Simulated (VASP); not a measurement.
Data:

```yaml
crystal:
  lattice:
    - [0.00000, 3.17496, 3.17496]
    - [3.17496, 0.00000, 3.17496]
    - [3.17496, 3.17496, 0.00000]
  atoms:
    - { symbol: K, position: [0.25000, 0.25000, 0.25000] }
    - { symbol: K, position: [0.75000, 0.75000, 0.75000] }
    - { symbol: O, position: [0.00000, 0.00000, 0.00000] }
```

Method: PBEsol GGA, VASP's PBE PAW potentials (set 64) (plane waves; VASP). Settings: 650 eV cut-off, 7×7×7 Γ-centred mesh, Gaussian smearing of 0.050 eV, potentials K_sv O.

Give the elastic stiffness tensor with the ions relaxed (GPa, in the frame of the cell).

```
      xx    yy    zz   yz   xz   xy
--  ----  ----  ----  ---  ---  ---
xx  67.3  12.8  12.8  0.0  0.0  0.0
yy  12.8  67.3  12.8  0.0  0.0  0.0
zz  12.8  12.8  67.3  0.0  0.0  0.0
yz   0.0   0.0   0.0  8.9  0.0  0.0
xz   0.0   0.0   0.0  0.0  8.9  0.0
xy   0.0   0.0   0.0  0.0  0.0  8.9
```

Estimate the Hill bulk modulus, Hill shear modulus, Young's modulus, Poisson's ratio.

```json
{
  "hill_bulk_modulus": "30.9 GPa",
  "hill_shear_modulus": "142 kbar",
  "Young's modulus": "37.0 GPa",
  "Poisson's ratio": "0.300"
}
```

The compound is K2O in the antifluorite structure. It was relaxed first.
